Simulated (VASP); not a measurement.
These are PBE GGA, VASP's PBE PAW potentials (set 64) (plane waves; VASP) values and carry that method's errors.

A VASP calculation is set up with these files.

**INCAR**
```
# general
SYSTEM  = SrCl2
PREC    = Accurate
ENCUT   = 300
LREAL   = .FALSE.
LASPH   = .TRUE.

# electronic loop
EDIFF   = 1E-6
NELM    = 100
ALGO    = Normal
LMAXMIX = 4

# smearing
ISMEAR  = -1
SIGMA   = 0.01

# functional
GGA     = PE

# ions
ISIF    = 2

# output
LWAVE   = .FALSE.
LCHARG  = .FALSE.
```

File POSCAR:
```
SrCl2
3.4997450
  0.0000000000   1.0000000000   1.0000000000
  1.0000000000   0.0000000000   1.0000000000
  1.0000000000   1.0000000000   0.0000000000
Sr Cl
1 2
Cartesian
  0.0016250000  -0.0102440000  -0.0076150000
  1.4943570000   1.5130610000   1.5107040000
  0.5040180000   0.4971840000   0.4969120000
```

**KPOINTS**
```
kpoints
0
gamma
6 6 6
```

POTCAR, in this order: Sr_sv Cl (PBE.64 set). Program: vasp_std.

The resulting files:

OSZICAR:
```
       N       E                     dE             d eps       ncg     rms          rms(c)
DAV:   1     0.114786025740E+03    0.11479E+03   -0.86452E+03  3592   0.875E+02
DAV:   2    -0.673856039590E+01   -0.12152E+03   -0.11915E+03  4728   0.208E+02
DAV:   3    -0.129101481981E+02   -0.61716E+01   -0.61672E+01  5136   0.523E+01
DAV:   4    -0.130539249481E+02   -0.14378E+00   -0.14375E+00  5984   0.681E+00
DAV:   5    -0.130557879779E+02   -0.18630E-02   -0.18630E-02  5208   0.664E-01    0.130E+01
DAV:   6    -0.127530999789E+02    0.30269E+00   -0.79436E-01  4912   0.508E+00    0.848E+00
DAV:   7    -0.127646479431E+02   -0.11548E-01   -0.46026E-01  5672   0.411E+00    0.205E+00
DAV:   8    -0.127691747240E+02   -0.45268E-02   -0.64821E-02  4520   0.146E+00    0.311E-01
DAV:   9    -0.127706667096E+02   -0.14920E-02   -0.27145E-03  5176   0.313E-01    0.116E-01
DAV:  10    -0.127719549930E+02   -0.12883E-02   -0.11001E-03  4112   0.212E-01    0.306E-02
DAV:  11    -0.127720376398E+02   -0.82647E-04   -0.10306E-04  5608   0.576E-02    0.380E-02
DAV:  12    -0.127720487711E+02   -0.11131E-04   -0.13708E-05  4344   0.210E-02    0.131E-02
DAV:  13    -0.127720520106E+02   -0.32395E-05   -0.86260E-06  4888   0.159E-02    0.295E-03
DAV:  14    -0.127720519859E+02    0.24739E-07   -0.28875E-07  3640   0.386E-03
   1 F= -.12772052E+02 E0= -.12772052E+02  d E =-.445174E-15
```

File OUTCAR:
```
------------------------ aborting loop because EDIFF is reached ----------------------------------------
  FORCE on cell =-STRESS in cart. coord.  units (eV):
  Direction    XX          YY          ZZ          XY          YZ          ZX
  --------------------------------------------------------------------------------------
  Total        0.2797095      0.2800702      0.2804333      0.1091758     -0.0520217      0.1279649
  in kB        5.2273147      5.2340550      5.2408400      2.0403179     -0.9722004      2.3914548
  external PRESSURE =       5.2340699 kB  Pullay stress =       0.0000000 kB
  volume of cell :       85.73
      direct lattice vectors                 reciprocal lattice vectors
     0.000000000  3.499745000  3.499745000    -0.142867552  0.142867552  0.142867552
     3.499745000  0.000000000  3.499745000     0.142867552 -0.142867552  0.142867552
     3.499745000  3.499745000  0.000000000     0.142867552  0.142867552 -0.142867552
 POSITION                                       TOTAL-FORCE (eV/Angst)
 -----------------------------------------------------------------------------------
      3.50543      6.96364      3.47309         0.000932      0.131320      0.093581
      5.22987      5.29533      5.28708         0.053277     -0.174877     -0.140256
      1.76393      1.74002      1.73907        -0.054209      0.043557      0.046675
 -----------------------------------------------------------------------------------
    total drift:                                0.000079      0.000062      0.000033
  FREE ENERGIE OF THE ION-ELECTRON SYSTEM (eV)
  ---------------------------------------------------
  free  energy   TOTEN  =       -12.7720519859 eV

  energy  without entropy=      -12.7720519859  energy(sigma->0) =      -12.77205199
```
(Selected blocks of OUTCAR.)

At this cut-off the stress carries a Pulay error, which pulls relaxed volumes low.

The structure comes from a computed database's SrCl2 entry; how it stands against other phases isn't given here. The cell was not relaxed at this level, atoms are displaced from their ideal sites.
